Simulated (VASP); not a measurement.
# LaAs in VASP 6.6.1, single-point calculation

INCAR

```
NBANDS = 15
PREC = Accurate
LASPH = .TRUE.
ENCUT = 520
NSW = 0
IBRION = -1
LREAL = .FALSE.
ISIF = 2
ISMEAR = -4
LCHARG = .FALSE.
GGA = PE
NELM = 120
SIGMA = 0.2
EDIFF = 1E-7
LWAVE = .FALSE.
```

KPOINTS

```
KPOINTS created by Atomic Simulation Environment
0
Gamma
6 6 6
0 0 0
```

POSCAR

```
La As
 1.0000000000000000
     0.2467215174000000    3.4768464997000001    3.4768464997000001
     3.4768464997000001    0.2467215174000000    3.4768464997000001
     3.4768464997000001    3.4768464997000001    0.2467215174000000
 La  As
   1   1
Cartesian
  0.0497121604738054  0.0497121604738054  0.0497121604738054
  1.7503914687261943  1.7503914687261943  1.7503914687261941
```

The recommended PBE PAW datasets give the neutral cell 16 valence electrons.

Command

```
mpirun -np 1 vasp_std
```

OSZICAR

```
N       E                     dE             d eps       ncg     rms          rms(c)
DAV:   1     0.139331663652E+03    0.13933E+03   -0.56137E+03   960   0.123E+03
DAV:   2     0.437935019697E+01   -0.13495E+03   -0.12407E+03  1222   0.189E+02
DAV:   3    -0.114841151555E+02   -0.15863E+02   -0.15493E+02  1371   0.104E+02
DAV:   4    -0.123250902253E+02   -0.84098E+00   -0.83815E+00  1786   0.191E+01
DAV:   5    -0.123518255371E+02   -0.26735E-01   -0.26728E-01  1279   0.320E+00    0.396E+00
DAV:   6    -0.117246686424E+02    0.62716E+00   -0.17315E+00  1466   0.531E+00    0.223E+00
DAV:   7    -0.116613641063E+02    0.63305E-01   -0.31468E-01  1657   0.295E+00    0.107E+00
DAV:   8    -0.116731042942E+02   -0.11740E-01   -0.54002E-02  1672   0.204E+00    0.327E-01
DAV:   9    -0.116752547026E+02   -0.21504E-02   -0.95712E-03  1850   0.101E+00    0.130E-01
DAV:  10    -0.116753508189E+02   -0.96116E-04   -0.12140E-03  1288   0.186E-01    0.633E-02
DAV:  11    -0.116755018576E+02   -0.15104E-03   -0.30134E-04  1432   0.111E-01    0.116E-02
DAV:  12    -0.116755024079E+02   -0.55025E-06   -0.24534E-05  1638   0.396E-02    0.515E-03
DAV:  13    -0.116755069372E+02   -0.45294E-05   -0.12050E-05  1583   0.240E-02    0.342E-03
DAV:  14    -0.116755070527E+02   -0.11549E-06   -0.18426E-06  1548   0.139E-02    0.952E-04
DAV:  15    -0.116755071383E+02   -0.85559E-07   -0.11298E-07  1147   0.262E-03
   1 F= -.11675507E+02 E0= -.11675507E+02  d E =0.000000E+00
```

From OUTCAR

```
k-points           NKPTS =     32   k-points in BZ     NKDIM =     32   number of bands    NBANDS=     15

   NELECT =      16.0000    total number of electrons

   dimension x,y,z NGX =    40 NGY =   40 NGZ =   40
   dimension x,y,z NGXF=    80 NGYF=   80 NGZF=   80

  energy-cutoff  :      520.00
  volume of cell :       75.13
      direct lattice vectors                 reciprocal lattice vectors
     0.246721517  3.476846500  3.476846500    -0.160096732  0.149488812  0.149488812
     3.476846500  0.246721517  3.476846500     0.149488812 -0.160096732  0.149488812
     3.476846500  3.476846500  0.246721517     0.149488812  0.149488812 -0.160096732

 k-points in reciprocal lattice and weights: KPOINTS created by Atomic Simulation Env
   0.00000000  0.00000000  0.00000000       0.005
   0.16666667  0.00000000  0.00000000       0.028
   0.33333333  0.00000000  0.00000000       0.028
   0.50000000 -0.00000000 -0.00000000       0.014
   0.16666667  0.16666667  0.00000000       0.028
   0.33333333  0.16666667  0.00000000       0.056
   0.50000000  0.16666667 -0.00000000       0.056
  -0.33333333  0.16666667  0.00000000       0.056
   ...

 E-fermi :   3.6310

 k-point     1 :       0.0000    0.0000    0.0000
  band No.  band energies     occupation
      1     -28.4525      2.00000
      2     -12.1543      2.00000
      3     -12.1182      2.00000
      4     -12.1182      2.00000
      5      -5.5096      2.00000
      6       2.0835      2.00000
      7       2.5404      2.00000
      8       2.5404      2.00000
      9       5.1312      0.00000
     10       6.2366      0.00000
     11       6.2947      0.00000
     12       6.2947      0.00000
     13       6.4374      0.00000
     14       6.4374      0.00000
     15       6.4694      0.00000

 k-point     2 :       0.1667    0.0000    0.0000
  band No.  band energies     occupation
      1     -28.4482      2.00000
      2     -12.2113      2.00000
      3     -12.1538      2.00000
      4     -12.1310      2.00000
      5      -5.3666      2.00000
      6       2.1373      2.00000
      7       2.3884      2.00000
      8       2.6219      2.00000
      9       5.6340      0.00000
     10       6.0299      0.00000
     11       6.1918      0.00000
     12       6.2727      0.00000
     13       6.3901      0.00000
     14       6.3960      0.00000
     15       6.4441      0.00000

 k-point     3 :       0.3333    0.0000    0.0000
  band No.  band energies     occupation
      1     -28.4396      2.00000
      2     -12.3731      2.00000
      3     -12.1673      2.00000
      4     -12.1563      2.00000
      5      -5.1101      2.00000
      6       2.1856      2.00000
      7       2.5773      2.00000
      8       2.7348      2.00000
      9       5.9068      0.00000
     10       5.9344      0.00000
     11       6.1644      0.00000
     12       6.2418      0.00000
     13       6.3893      0.00000
     14       6.4068      0.00000
     15       6.4474      0.00000

 ...

  Total        0.8017100      0.8017100      0.8017100     -0.3306040     -0.3306040     -0.3306040
  in kB       17.0974662     17.0974662     17.0974662     -7.0505428     -7.0505428     -7.0505428
  external PRESSURE =      17.0974662 kB  Pullay stress =       0.0000000 kB

 POSITION                                       TOTAL-FORCE (eV/Angst)
 -----------------------------------------------------------------------------------
      0.04971      0.04971      0.04971         0.014144      0.014144      0.014144
      1.75039      1.75039      1.75039        -0.014144     -0.014144     -0.014144
 -----------------------------------------------------------------------------------
    total drift:                               -0.000249     -0.000249     -0.000249

  FREE ENERGIE OF THE ION-ELECTRON SYSTEM (eV)
  ---------------------------------------------------
  free  energy   TOTEN  =       -11.6755071383 eV

  energy  without entropy=      -11.6755071383  energy(sigma->0) =      -11.67550714
```

It converged. Results: gap between bands v and c on the k mesh 1.37 eV; least direct gap on the k mesh 1.40 eV; pressure 1.7 GPa; largest force 0.02 eV/Å. Band v is the last that the valence electrons fill when counted band by band, and c is the next.

On sound settings PBE gives a gap of 1.37 eV on its mesh and a pressure of 1.7 GPa for the intended cell.

The run took about 62 s on one core of a shared host (Intel Xeon Platinum 8488C) and held 0.25 GiB at most.
